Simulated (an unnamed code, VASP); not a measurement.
## B2SbN in VASP and in the unnamed code

The input INCAR:

```
SYSTEM = B2SbN
PREC     = Accurate       ! precision mode
ENCUT    = 520            ! plane-wave cutoff, eV
EDIFF    = 1E-6           ! SCF threshold, eV
ISMEAR   = -1             ! smearing method
SIGMA    = 0.02           ! smearing width, eV
LREAL    = .FALSE.        ! projectors in reciprocal space
LASPH    = .TRUE.         ! aspherical terms in the spheres
NELM     = 150            ! most SCF steps
ALGO     = Normal         ! electronic algorithm
ISIF     = 2              ! what is computed and relaxed
LWAVE    = .FALSE.        ! write WAVECAR
LCHARG   = .FALSE.        ! write CHGCAR
MAGMOM   = 0 0 0 0 0 0 0 0 0 0 0 0 ! initial moments
LORBIT   = 11             ! projections on sites
LSORBIT  = .TRUE.         ! spin-orbit coupling
GGA_COMPAT= .FALSE.      
LORBMOM  = .TRUE.       
GGA      = PE             ! functional
NBANDS   = 30             ! bands
```

Contents of KPOINTS:

```
regular mesh
0
G
  6 6 4
  0 0 0
```

Contents of POSCAR:

```
B2SbN
1.0
    3.1563140651      0.0000000000      0.0000000000
    0.0000000000      3.1563140651      0.0000000000
    0.0000000000      0.0000000000      4.6016431928
N B Sb
1 2 1
Direct
    0.0000000000      0.0000000000      0.0000000000
    0.0000000000      0.5000000000      0.8226586167
    0.5000000000      0.0000000000      0.1773413833
    0.5000000000      0.5000000000      0.5000000000
```

Input for the unnamed code:

```yaml
crystal:
  lattice:
    - [3.1563140651, 0.0, 0.0]
    - [0.0, 3.1563140651, 0.0]
    - [0.0, 0.0, 4.6016431928]
  atoms:
    - { symbol: "N", position: [0.0, 0.0, 0.0] }
    - { symbol: B, position: [0.0, 0.5, 0.8226586167] }
    - { symbol: Sb, position: [0.5, 0.5, 0.5] }
    - { symbol: B, position: [0.5, 0.0, 0.1773413833] }
kpoints:
  mp_grid: { grid: [6, 6, 4] }
hamiltonian:
  xc: pbe
scf:
  occupations: { method: fermi_dirac, width: 0.02 }
  n_extra_bands: 32
magnetization:
  noncollinear: true
  spin_orbit: true
output:
  optics: { e_range: [0, 12], de: 0.05, sigma: 0.1, bands: scf }
  write_density: true
  write_potential: true
  elf: true
  volumetric_format: npy
```

Alike in both runs: task single point; functional PBE; k mesh 6 × 6 × 4; occupations fermi-dirac, width 0.02 eV; non-collinear spin, spin-orbit coupling.

|  | VASP | unnamed code |
| --- | --- | --- |
| version | VASP 6.6.1 | unnamed code |
| potentials or method | VASP PAW PBE potentials, release 64 (N, B, Sb) | plane waves, PAW |
| plane-wave cutoff (eV) | 520 | 420 |
| valence electrons in the cell | 16 | 26 |

|  | VASP | unnamed code | unnamed code less VASP |
| --- | --- | --- | --- |
| net moment per atom (μB) | 0.00 | 0.00 | 0.000 |

The two sets of potentials don't hold the same shells in valence. The unnamed code warned: «optics_on_partly_filled_bands».

Time and hardware:

|  | VASP | unnamed code |
| --- | --- | --- |
| wall time | not given | 9.1 min |
| run on | 1 core | 4 threads |
| processor | Intel Xeon 6975P-C (Granite Rapids) | Arm Neoverse N1 |
| launch command | `mpirun -np 1 vasp_ncl > vasp.out` | `dft run input.yaml --threads 4 --pin off --max-ram 3686MiB --backend cpu --events-out ev --progress --plain --runs-dir out` |

Each run was timed once on a host shared with other jobs, which can slow it. A run may also have computed things that aren't shown. The unnamed code was a development build. These times show the scale of the cost.
